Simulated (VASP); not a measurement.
Calculation: PBE GGA, VASP's PBE PAW potentials (set 64) (plane waves; VASP).

VASP input:

KPOINTS:
```
Automatic mesh
0
Gamma
1 1 1
0 0 0
```

INCAR:
```
! general
SYSTEM =MnSb
PREC   =Accurate
ENCUT  =400   ! plane-wave cut-off (eV)
LREAL  =.FALSE.   ! projection in real space or not
LASPH  =.TRUE.   ! aspherical one-centre terms

! electronic loop
EDIFF  =1E-6
NELM   =100   ! most electronic steps
ALGO   =Normal   ! blocked Davidson
LMAXMIX=4

! smearing
ISMEAR =1
SIGMA  =0.1   ! width (eV)

! functional
GGA    =PE   ! PBE

! spin
ISPIN  =2
MAGMOM =2*3.6 2*0.0

! ions
ISIF   =2

! output
LWAVE  =.FALSE.
LCHARG =.FALSE.
LORBIT =10
```

**POSCAR**
```
MnSb
1
    2.0604710000    -3.6100190000     0.0000000000
    2.0604710000     3.6100190000     0.0000000000
    0.0000000000     0.0000000000     5.9004630000
Mn Sb
2 2
Direct
  0.0000000000   0.0000000000   0.5000000000
  0.0000000000   0.0000000000   0.0000000000
  0.3333330000   0.6666670000   0.2500000000
  0.6769530000   0.3436190000   0.7500000000
```

POTCAR, in this order: Mn_pv Sb (PBE.64 set). Program: vasp_std.

The resulting files:

### OUTCAR
```
 ion  position               nearest neighbor table
   1  0.000  0.000  0.500-   4 2.77   3 2.81   3 2.81   3 2.82   4 2.82   4 2.84   2 2.95   2 2.95
  LATTYP: Found a base centered orthorhombic cell.
 ALAT       =     4.1209420000
 B/A-ratio  =     1.7520358209
 C/A-ratio  =     1.4318238403
 Subroutine PRICEL returns:
 Original cell was already a primitive cell.
 Subroutine GETGRP returns: Found  2 space group operations
The static configuration has the point symmetry C_1 .
 The point group associated with its full space group is C_1h.
The dynamic configuration has the point symmetry C_1 .
The overall configuration has the point symmetry C_1 .
 Subroutine INISYM returns: Found  2 space group operations
 Subroutine IBZKPT returns following result:
 Found      1 irreducible k-points:

 Following reciprocal coordinates:
            Coordinates               Weight
  0.000000  0.000000  0.000000      1.000000
   k-points           NKPTS =      1   k-points in BZ     NKDIM =      1   number of bands    NBANDS=     26
   number of dos      NEDOS =    301   number of ions     NIONS =      4
   total plane-waves  NPLWV =  31360
   dimension x,y,z NGX =    28 NGY =   28 NGZ =   40
   dimension x,y,z NGXF=    56 NGYF=   56 NGZF=   80
...
```

**OSZICAR**
```
       N       E                     dE             d eps       ncg     rms          rms(c)
DAV:   1     0.273194300571E+03    0.27319E+03   -0.16762E+04   120   0.113E+03
DAV:   2    -0.166178727716E+01   -0.27486E+03   -0.26749E+03   104   0.330E+02
DAV:   3    -0.165235370139E+02   -0.14862E+02   -0.13789E+02   128   0.848E+01
DAV:   4    -0.169576543758E+02   -0.43412E+00   -0.43147E+00   108   0.125E+01
DAV:   5    -0.169665969782E+02   -0.89426E-02   -0.89329E-02   136   0.221E+00    0.135E+01
DAV:   6    -0.214924198645E+02   -0.45258E+01   -0.32592E+01   108   0.351E+01    0.286E+01
DAV:   7    -0.165072268823E+02    0.49852E+01   -0.34689E+01   108   0.288E+01    0.774E+00
DAV:   8    -0.168396688760E+02   -0.33244E+00   -0.15252E+00   108   0.767E+00    0.797E+00
DAV:   9    -0.169348186395E+02   -0.95150E-01   -0.93049E-02   124   0.225E+00    0.691E+00
DAV:  10    -0.170763995264E+02   -0.14158E+00   -0.22824E-01   108   0.266E+00    0.526E+00
DAV:  11    -0.169910452353E+02    0.85354E-01   -0.69178E-01   112   0.514E+00    0.210E+00
DAV:  12    -0.169862694206E+02    0.47758E-02   -0.80973E-02   106   0.190E+00    0.127E+00
DAV:  13    -0.169864086380E+02   -0.13922E-03   -0.18337E-02   124   0.781E-01    0.843E-01
DAV:  14    -0.169894438806E+02   -0.30352E-02   -0.16960E-02   116   0.699E-01    0.333E-01
DAV:  15    -0.169905193330E+02   -0.10755E-02   -0.46836E-03   126   0.439E-01    0.240E-01
DAV:  16    -0.169902815423E+02    0.23779E-03   -0.11063E-03   108   0.212E-01    0.187E-01
DAV:  17    -0.169905443060E+02   -0.26276E-03   -0.57128E-04   116   0.156E-01    0.699E-02
DAV:  18    -0.169906629144E+02   -0.11861E-03   -0.13008E-04   114   0.662E-02    0.692E-02
DAV:  19    -0.169907008280E+02   -0.37914E-04   -0.70267E-05   116   0.498E-02    0.599E-02
DAV:  20    -0.169907280701E+02   -0.27242E-04   -0.83502E-05   110   0.526E-02    0.530E-02
DAV:  21    -0.169907389516E+02   -0.10881E-04   -0.12259E-04   108   0.662E-02    0.316E-02
DAV:  22    -0.169907383433E+02    0.60830E-06   -0.89726E-05   118   0.563E-02    0.696E-03
DAV:  23    -0.169907415349E+02   -0.31917E-05   -0.80172E-06   104   0.213E-02    0.459E-03
DAV:  24    -0.169907416427E+02   -0.10777E-06   -0.70622E-07    52   0.598E-03
   1 F= -.16990742E+02 E0= -.16991275E+02  d E =0.160124E-02  mag=     3.9992
```

OUTCAR:
```
------------------------ aborting loop because EDIFF is reached ----------------------------------------
  FORCE on cell =-STRESS in cart. coord.  units (eV):
  Direction    XX          YY          ZZ          XY          YZ          ZX
  --------------------------------------------------------------------------------------
  Total        0.8506647      1.1843891    -18.6994150      0.3259099      0.0000000      0.0000000
  in kB       15.5266205     21.6178706   -341.3080419      5.9486179      0.0000000      0.0000000
  external PRESSURE =    -101.3878503 kB  Pullay stress =       0.0000000 kB
  volume of cell :       87.78
      direct lattice vectors                 reciprocal lattice vectors
     2.060471000 -3.610019000  0.000000000     0.242662964 -0.138503426  0.000000000
     2.060471000  3.610019000  0.000000000     0.242662964  0.138503426  0.000000000
     0.000000000  0.000000000  5.900463000     0.000000000  0.000000000  0.169478226
 POSITION                                       TOTAL-FORCE (eV/Angst)
 -----------------------------------------------------------------------------------
      0.00000      0.00000      2.95023        -0.877632     -0.016879     -0.007635
      0.00000      0.00000      0.00000        -0.877632     -0.016879      0.007635
      2.06047      1.20334      1.47512         0.874848      0.151748      0.000000
      2.10286     -1.20334      4.42535         0.880417     -0.117990      0.000000
 -----------------------------------------------------------------------------------
    total drift:                               -0.000036      0.000033      0.000000
  FREE ENERGIE OF THE ION-ELECTRON SYSTEM (eV)
  ---------------------------------------------------
  free  energy   TOTEN  =       -16.9907416427 eV

  energy  without entropy=      -16.9923428877  energy(sigma->0) =      -16.99127539

 total charge

# of ion       s       p       d       tot
------------------------------------------
    1        0.196   6.081   5.486  11.763
    2        0.196   6.081   5.486  11.763
    3        1.046   1.213   0.100   2.360
    4        1.047   1.212   0.101   2.359
--------------------------------------------------
tot          2.485  14.588  11.172  28.245

 magnetization (x)

# of ion       s       p       d       tot
------------------------------------------
    1        0.002   0.073   1.038   1.113
    2        0.002   0.073   1.038   1.113
    3        0.002   0.412   0.004   0.417
    4        0.002   0.413   0.003   0.419
--------------------------------------------------
tot          0.008   0.972   2.083   3.062
```
(Selected blocks of OUTCAR.)

### OUTCAR
```
 val. band max:        8.2487075262   @ k =   0.0000   0.0000   0.0000

 cond. band min:       8.3698585750   @ k =   0.0000   0.0000   0.0000


 Fermi energy:         8.3060582261

 spin component 1

 k-point     1 :       0.0000    0.0000    0.0000
  band No.  band energies     occupation
      1     -39.8258      1.00000
      2     -39.7549      1.00000
      3     -39.1204      1.00000
      4     -39.1128      1.00000
      5     -39.0969      1.00000
      6     -39.0893      1.00000
      7      -4.3574      1.00000
      8      -1.7938      1.00000
      9       1.9924      1.00000
     10       4.7702      1.00000
     11       4.7741      1.00000
     12       6.3853      1.00000
     13       6.7384      1.00000
     14       6.7560      1.00000
     15       7.5403      1.00000
     16       7.5759      1.00000
     17       7.6095      1.00000
     18       7.6298      1.00000
     19       7.8307      1.00000
     20       7.8586      1.00000
     21       9.3471     -0.00000
     22       9.3612     -0.00000
     23      10.6167      0.00000
     24      10.9605      0.00000
     25      11.0227      0.00000
     26      12.2646      0.00000

 Fermi energy:         8.3060582261

 spin component 2

 k-point     1 :       0.0000    0.0000    0.0000
  band No.  band energies     occupation
      1     -38.4497      1.00000
      2     -38.3733      1.00000
      3     -38.1775      1.00000
      4     -38.1697      1.00000
      5     -38.1545      1.00000
      6     -38.1467      1.00000
      7      -3.8259      1.00000
      8      -1.1484      1.00000
      9       2.2855      1.00000
     10       5.5005      1.00000
     11       5.5632      1.00000
     12       6.7633      1.00000
     13       7.9401      1.00000
     14       7.9931      1.00004
     15       8.1676      1.03232
     16       8.2487      0.90777
...
```

The moments were started parallel, and other spin orders were not tried in this run. Unless said otherwise, spin-orbit coupling is left out, though it shifts the bands of the heavy elements here.

The compound is MnSb in the NiAs type structure. The cell was not relaxed at this level, atoms are displaced from their ideal sites. The k-mesh is coarse (spacing up to 1.76 per Å, 2π included), with the Γ point alone, which can't describe this ferromagnetic metal. The gap between the band edges, the low Mn moments (1.1 μB, from a start of 3.6), the energy, the forces and the large stress are therefore not to be taken as properties of MnSb. The run is one of a series of settings (KPOINTS 1×1×1 Γ-centred mesh against the base run), some of them coarse on purpose.
